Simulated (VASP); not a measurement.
# ErAs (Pm-3m) in VASP: notebook

The runs below take ErAs through relaxation of cell and atoms, single point, with PBE.

All numbers are computed with VASP 6.6.1; they aren't measurements. Logs are shortened: lines on timing, memory, paths and dates and some standing lists are left out, and cuts for length are marked.

## Step 1: The cell of the first run

The structure is cubic, space group Pm-3m (No. 221). Conventional cell: a = 3.630 Å, b = 3.630 Å, c = 3.630 Å, α = 90.00°, β = 90.00°, γ = 90.00°. Er (site symmetry m-3m) has 8 As at 3.14 Å and 6 Er at 3.63 Å within 4.1 Å. As (site symmetry m-3m) has 8 Er at 3.14 Å and 6 As at 3.63 Å within 4.1 Å.

The cell was generated, and may not be a known phase.

## Step 2: Relaxation of cell and atoms, PBE

INCAR reads:

```
SYSTEM = ErAs
PREC     = Accurate       ! precision mode
ENCUT    = 500            ! plane-wave cutoff, eV
EDIFF    = 1E-7           ! SCF threshold, eV
ISMEAR   = 0              ! smearing method
SIGMA    = 0.1            ! smearing width, eV
LREAL    = .FALSE.        ! projectors in reciprocal space
LASPH    = .TRUE.         ! aspherical terms in the spheres
NELM     = 200            ! most SCF steps
ALGO     = Normal         ! electronic algorithm
ISIF     = 3              ! what is computed and relaxed
LWAVE    = .FALSE.        ! write WAVECAR
LCHARG   = .FALSE.        ! write CHGCAR
GGA      = PE             ! functional
IBRION   = 2              ! ionic algorithm
NSW      = 90             ! ionic steps
EDIFFG   = -0.04          ! ionic threshold
GGA_COMPAT= .FALSE.      
NELMIN   = 4            
LMAXMIX  = 6              ! l up to which the mixer works
```

KPOINTS reads:

```
regular mesh
0
G
  6 6 6
  0 0 0
```

POSCAR reads:

```
ErAs
1.0
    3.6297678600      0.0000000000      0.0000000000
    0.0000000000      3.6297678600      0.0000000000
    0.0000000000      0.0000000000      3.6297678600
Er As
1 1
Direct
    0.5000000000      0.5000000000      0.5000000000
    0.0000000000      0.0000000000      0.0000000000
```

Potentials or basis: VASP PAW PBE potentials, release 64 (Er_3, As), 4f in core.

The run is started by

```bash
cat potpaw_PBE.64/Er_3/POTCAR potpaw_PBE.64/As/POTCAR > POTCAR
mpirun -np 1 vasp_std > vasp.out
```

OUTCAR:

```text
SYSTEM = ErAs
   PREC = Accurate
   ENCUT = 500
   EDIFF = 1E-7
   ISMEAR = 0
   LREAL = .FALSE.
   LASPH = .TRUE.
   NELM = 200
   ISIF = 3
   GGA = PE
   IBRION = 2
   NSW = 90
   EDIFFG = -0.04
   NELMIN = 4

 ion  position               nearest neighbor table
   1  0.500  0.500  0.500-   2 3.14   2 3.14   2 3.14   2 3.14   2 3.14   2 3.14   2 3.14   2 3.14

   2  0.000  0.000  0.000-   1 3.14   1 3.14   1 3.14   1 3.14   1 3.14   1 3.14   1 3.14   1 3.14

  LATTYP: Found a simple cubic cell.
 ALAT       =     3.6297678600

  Lattice vectors:

 A1 = (   3.6297678600,   0.0000000000,   0.0000000000)
 A2 = (   0.0000000000,   3.6297678600,   0.0000000000)
 A3 = (   0.0000000000,   0.0000000000,   3.6297678600)

Analysis of symmetry for initial positions (statically):
=====================================================================
 Subroutine PRICEL returns:
 Original cell was already a primitive cell.

 Routine SETGRP: Setting up the symmetry group for a
 simple cubic supercell.

 Subroutine GETGRP returns: Found 48 space group operations
 (whereof 48 operations were pure point group operations)
 out of a pool of 48 trial point group operations.

The static configuration has the point symmetry O_h .

Analysis of symmetry for dynamics (positions and initial velocities):
=====================================================================
 Subroutine PRICEL returns:
 Original cell was already a primitive cell.

 Routine SETGRP: Setting up the symmetry group for a
 simple cubic supercell.

 Subroutine GETGRP returns: Found 48 space group operations
 (whereof 48 operations were pure point group operations)
 out of a pool of 48 trial point group operations.

The dynamic configuration has the point symmetry O_h .

 Subroutine INISYM returns: Found 48 space group operations
 (whereof 48 operations are pure point group operations),
 and found     1 'primitive' translations

----------------------------------------------------------------------------------------

                                     Primitive cell

  volume of cell :      47.8230

  direct lattice vectors                    reciprocal lattice vectors
     3.629767860  0.000000000  0.000000000     0.275499712  0.000000000  0.000000000
     0.000000000  3.629767860  0.000000000     0.000000000  0.275499712  0.000000000
     0.000000000  0.000000000  3.629767860     0.000000000  0.000000000  0.275499712

  length of vectors
     3.629767860  3.629767860  3.629767860     0.275499712  0.275499712  0.275499712

  position of ions in fractional coordinates (direct lattice)
     0.500000000  0.500000000  0.500000000
     0.000000000  0.000000000  0.000000000

  ion indices of the primitive-cell ions
   primitive index   ion index
                 1           1
                 2           2

----------------------------------------------------------------------------------------

 KPOINTS: regular mesh

Automatic generation of k-mesh.
 Grid dimensions read from file:
 generate k-points for:    6    6    6

 Generating k-lattice:

  Cartesian coordinates                     Fractional coordinates (reciprocal lattice)
     0.045916619  0.000000000  0.000000000     0.166666667  0.000000000  0.000000000
     0.000000000  0.045916619  0.000000000     0.000000000  0.166666667  0.000000000
     0.000000000  0.000000000  0.045916619     0.000000000  0.000000000  0.166666667

  Length of vectors
     0.045916619  0.045916619  0.045916619

  Shift w.r.t. Gamma in fractional coordinates (k-lattice)
     0.000000000  0.000000000  0.000000000

 Subroutine IBZKPT returns following result:
 ===========================================

 Found     20 irreducible k-points:

 Following reciprocal coordinates:
            Coordinates               Weight
  0.000000  0.000000  0.000000      1.000000
  0.166667  0.000000  0.000000      6.000000
  0.333333  0.000000  0.000000      6.000000
  0.500000  0.000000  0.000000      3.000000
  0.166667  0.166667  0.000000     12.000000
  0.333333  0.166667  0.000000     24.000000
[... 12 lines left out ...]
  0.500000  0.500000  0.333333      6.000000
  0.500000  0.500000  0.500000      1.000000
   k-points           NKPTS =     20   k-points in BZ     NKDIM =     20   number of bands    NBANDS=     11
   number of dos      NEDOS =    301   number of ions     NIONS =      2
   total plane-waves  NPLWV =  21952
   dimension x,y,z NGX =    28 NGY =   28 NGZ =   28
   dimension x,y,z NGXF=    56 NGYF=   56 NGZF=   56
   ions per type =               1   1
   NGX,Y,Z   is equivalent  to a cutoff of  12.82, 12.82, 12.82 a.u.
   NGXF,Y,Z  is equivalent  to a cutoff of  25.65, 25.65, 25.65 a.u.
 SYSTEM =  ErAs
   PREC   = accura    normal or accurate (medium, high low for compatibility)
   ISTART =      0    job   : 0-new  1-cont  2-samecut
   ICHARG =      2    charge: 1-file 2-atom 10-const
   ISPIN  =      1    spin polarized calculation?
   LNONCOLLINEAR =      F non collinear calculations
   LSORBIT =      F    spin-orbit coupling
   LASPH  =      T    aspherical Exc in radial PAW
   ENCUT  =  500.0 eV  36.75 Ry    6.06 a.u.   6.62  6.62  6.62*2*pi/ulx,y,z
   NELM   =    200;   NELMIN=  4; NELMDL= -5     # of ELM steps
   EDIFF  = 0.1E-06   stopping-criterion for ELM
   LREAL  =      F    real-space projection
   EDIFFG = -.4E-01   stopping-criterion for IOM
   NSW    =     90    number of steps for IOM
   IBRION =      2    ionic relax: 0-MD 1-quasi-New 2-CG
   NFREE  =      1    steps in history (QN), initial steepest desc. (CG)
   ISIF   =      3    stress and relaxation
   ISYM   =      2    0-nonsym 1-usesym 2-fastsym
   POTIM  = 0.5000    time-step for ionic-motion
   TEBEG  =    0.0;   TEEND  =   0.0 temperature during run
   PSTRESS=    0.0 pullay stress
   NELECT =      14.0000    total number of electrons
   NUPDOWN=      -1.0000    fix difference up-down
   EMIN   =  10.00;   EMAX   =-10.00  energy-range for DOS
   EFERMI =   0.00;   METHOD = LEGACY
   ISMEAR =     0;   SIGMA  =   0.10  broadening in eV -4-tet -1-fermi 0-gaus
   EFERMI_NEDOS =   21; number of points for ismear=-14 and -15
   IALGO  =     38    algorithm
   IMIX   =      4    mixing-type and parameters
     AMIX     =   0.40;   BMIX     =  1.00
     AMIX_MAG =   1.60;   BMIX_MAG =  1.00
  volume/ion in A,a.u.               =      23.91       161.36
  Fermi-wavevector in a.u.,A,eV,Ry     =   1.087023  2.054175 16.076897  1.181619
  Thomas-Fermi vector in A             =   2.223173
   LORBIT       =      0    0 simple, 1 ext, 2 COOP (PROOUT), +10 PAW based schemes
   GGA     = PE    functional components
   LHFCALC =     F    Hartree Fock is set to
   AEXX    =    0.0000 exact exchange contribution
   IVDW    =     0    specifies the selected vdW correction
   LEPSILON=     F    determine dielectric tensor
   LRPA    =     F    only Hartree local field effects (RPA)
 conjugate gradient relaxation of ions
 non-spin polarized calculation
 Gauss-broadening in eV      SIGMA  =   0.10
  energy-cutoff  :      500.00
  volume of cell :       47.82
 maximum number of plane-waves:      1233
 NGX is ok and might be reduce to    28
   NGX = 13   NGY = 13   NGZ = 13

--------------------------------------- Ionic step        1  -------------------------------------------

 number of electron      14.0000000 magnetization

 Free energy of the ion-electron system (eV)
  ---------------------------------------------------
  ext. energy  EPLUGINS =         0.00000000
  ---------------------------------------------------
  free energy    TOTEN  =       -11.12547601 eV

  energy without entropy =      -11.11778763  energy(sigma->0) =      -11.12163182

------------------------ aborting loop because EDIFF is reached ----------------------------------------

  FORCE on cell =-STRESS in cart. coord.  units (eV):
  Direction    XX          YY          ZZ          XY          YZ          ZX
  --------------------------------------------------------------------------------------
  -------------------------------------------------------------------------------------
  Total       -1.4412815     -1.4412815     -1.4412815     -0.0000000     -0.0000000     -0.0000000
  in kB      -48.2861801    -48.2861801    -48.2861801     -0.0000000     -0.0000000     -0.0000000
  external PRESSURE =     -48.2861801 kB  Pullay stress =       0.0000000 kB

 VOLUME and BASIS-vectors are now :
 -----------------------------------------------------------------------------
  energy-cutoff  :      500.00
  volume of cell :       47.82
      direct lattice vectors                 reciprocal lattice vectors
     3.629767860  0.000000000  0.000000000     0.275499712  0.000000000  0.000000000
     0.000000000  3.629767860  0.000000000     0.000000000  0.275499712  0.000000000
     0.000000000  0.000000000  3.629767860     0.000000000  0.000000000  0.275499712
[... 37 lines left out ...]
 POSITION                                       TOTAL-FORCE (eV/Angst)
 -----------------------------------------------------------------------------------
      1.75179      1.75179      1.75179        -0.000000     -0.000000      0.000000
      0.00000      0.00000      0.00000         0.000000      0.000000      0.000000
 -----------------------------------------------------------------------------------
    total drift:                                0.000000      0.000000      0.000000

  FREE ENERGIE OF THE ION-ELECTRON SYSTEM (eV)
  ---------------------------------------------------
  free  energy   TOTEN  =       -11.1614628976 eV

  energy  without entropy=      -11.1535982887  energy(sigma->0) =      -11.15753059

--------------------------------------- Ionic step        3  -------------------------------------------

 number of electron      14.0000001 magnetization

 Free energy of the ion-electron system (eV)
  ---------------------------------------------------
  ext. energy  EPLUGINS =         0.00000000
  ---------------------------------------------------
  free energy    TOTEN  =       -11.17683911 eV

  energy without entropy =      -11.16881914  energy(sigma->0) =      -11.17282912

 E-fermi :   4.9993     XC(G=0): -10.6206

 val. band max:        4.9682309069   @ k =   0.5000   0.3333   0.0000
 cond. band min:       5.0662988274   @ k =   0.3333   0.3333   0.0000
 fundamental gap:      0.0980679205
 Fermi energy:         4.9992750399

 k-point     1 :       0.0000    0.0000    0.0000
  band No.  band energies     occupation
      1     -19.9268      2.00000
      2     -19.9268      2.00000
      3     -19.9268      2.00000
      4      -6.9371      2.00000
      5       4.2572      2.00000
      6       4.2572      2.00000
      7       5.2604      0.00022
      8       5.2604      0.00022
      9       5.2604      0.00022
     10       7.6663      0.00000
     11       9.1639      0.00000

 k-point     2 :       0.1667    0.0000    0.0000
  band No.  band energies     occupation
      1     -20.0094      2.00000
      2     -19.9190      2.00000
      3     -19.9190      2.00000
      4      -6.6314      2.00000
      5       2.5597      2.00000
      6       4.4575      2.00000
      7       4.9247      1.70818
      8       4.9247      1.70818
      9       5.8883      0.00000
     10       9.2628      0.00000
     11       9.3717      0.00000
[... 272 lines left out ...]
 POSITION                                       TOTAL-FORCE (eV/Angst)
 -----------------------------------------------------------------------------------
      1.77336      1.77336      1.77336        -0.000000     -0.000000      0.000000
      0.00000      0.00000      0.00000         0.000000      0.000000      0.000000
 -----------------------------------------------------------------------------------
    total drift:                                0.000000      0.000000      0.000000

  FREE ENERGIE OF THE ION-ELECTRON SYSTEM (eV)
  ---------------------------------------------------
  free  energy   TOTEN  =       -11.1768391063 eV

  energy  without entropy=      -11.1688191400  energy(sigma->0) =      -11.17282912

 reached required accuracy - stopping structural energy minimisation
```

It took 47 s on 1 thread of Intel Xeon 8259CL, shared host; peak memory 0.17 GiB.

Results:

```
Free energy                           : -11.1768 eV
Relaxed volume                        : 22.31 Å³/atom
Relaxed cell                          : a = 3.547 Å, b = 3.547 Å, c = 3.547 Å, α = 90.00°, β = 90.00°, γ = 90.00°
Space group after relaxing (to 0.1 Å) : Pm-3m (No. 221)
Energy gained by relaxing             : 25.7 meV/atom
Ionic steps                           : 3
Pressure after relaxing               : 0.0 GPa
Band gap on the k mesh                : zero (bands 7 and 8 overlap by 0.50 eV)
```

The path:
```tsv
step	energy change (eV)	largest force (eV/Å)	pressure (GPa)	volume (Å³)
1	0.0000	0.0000	-4.83	47.82
2	-0.0360	0.0000	3.18	43.01
3	-0.0514	0.0000	0.03	44.61
```

Final structure:
```cif
data_structure
_symmetry_space_group_name_H-M 'P 1'
_symmetry_Int_Tables_number 1
_cell_length_a 3.5467
_cell_length_b 3.5467
_cell_length_c 3.5467
_cell_angle_alpha 90.000
_cell_angle_beta 90.000
_cell_angle_gamma 90.000
_cell_volume 44.61
loop_
_atom_site_label
_atom_site_type_symbol
_atom_site_fract_x
_atom_site_fract_y
_atom_site_fract_z
_atom_site_occupancy
Er1 Er 0.50000 0.50000 0.50000 1
As1 As 0.00000 0.00000 0.00000 1
```

Caveat: spin-orbit coupling is left out, which moves the levels of the heavy elements; the 4f electrons are frozen in the core, so they carry no moment and show no levels.

## Step 3: Single point, PBE

This run uses another cell than the first one, of 22.09 Å³/atom.

INCAR reads:

```
SYSTEM = ErAs
PREC = Accurate
ENCUT = 500
EDIFF = 1E-6
ISMEAR = 0
SIGMA = 0.1
LREAL = .False.
LASPH = .True.
NELM = 200
ALGO = Normal
ISIF = 2
LWAVE = .False.
LCHARG = .False.
GGA = PE
NBANDS = 14
GGA_COMPAT = .False.
LMAXMIX = 6
```

KPOINTS reads:

```
Automatic mesh
0
Gamma
  16 16 16
  0 0 0
```

POSCAR reads:

```
ErAs
1.0
    3.5352633167      0.0000000000      0.0000000000
    0.0000000000      3.5352633167      0.0000000000
    0.0000000000      0.0000000000      3.5352633167
Er As
1 1
Direct
    0.5000000000      0.5000000000      0.5000000000
    0.0000000000      0.0000000000      0.0000000000
```

Potentials or basis: VASP PAW PBE potentials, release 64 (Er_3, As), 4f in core.

The run is started by

```bash
cat potpaw_PBE.64/Er_3/POTCAR potpaw_PBE.64/As/POTCAR > POTCAR
mpirun -np 1 vasp_std > vasp.out
```

Run time: 2.1 min. Hardware: 1 thread of Intel Xeon 8259CL, shared host; peak memory 0.25 GiB.

The run converged. Its results:

```yaml
Free_energy: -11.2016 eV
Pressure: 0.7 GPa
Band_gap_on_the_k_mesh: zero (bands 7 and 8 overlap by 0.62 eV)
```

Levels at points of the mesh, in eV from the Fermi level:
| k point | band 4 | band 5 | band 6 | band 7 | band 8 | band 9 | band 10 | band 11 |
| --- | --- | --- | --- | --- | --- | --- | --- | --- |
| (0.00, 0.00, 0.00) | -11.96 | -0.75 | -0.75 | 0.30 | 0.30 | 0.30 | 2.78 | 4.21 |
| (0.50, 0.00, 0.00) | -10.36 | -5.74 | -0.87 | -0.87 | 0.25 | 4.64 | 5.35 | 5.77 |
| (0.50, 0.50, 0.00) | -10.12 | -3.19 | -3.19 | -0.99 | 1.50 | 2.21 | 2.21 | 2.91 |
| (0.50, 0.50, 0.50) | -8.87 | -4.27 | -4.27 | -4.27 | 3.98 | 3.98 | 3.98 | 6.27 |

Caveat: spin-orbit coupling is left out, which moves the levels of the heavy elements; the 4f electrons are frozen in the core, so they carry no moment and show no levels. Spin polarisation is off, so any magnetic state and its effect on volume and gap are missing.

(Continued in part 2 of 2.)

The gap in the log of VASP goes by the Fermi energy; the results here count the filled bands.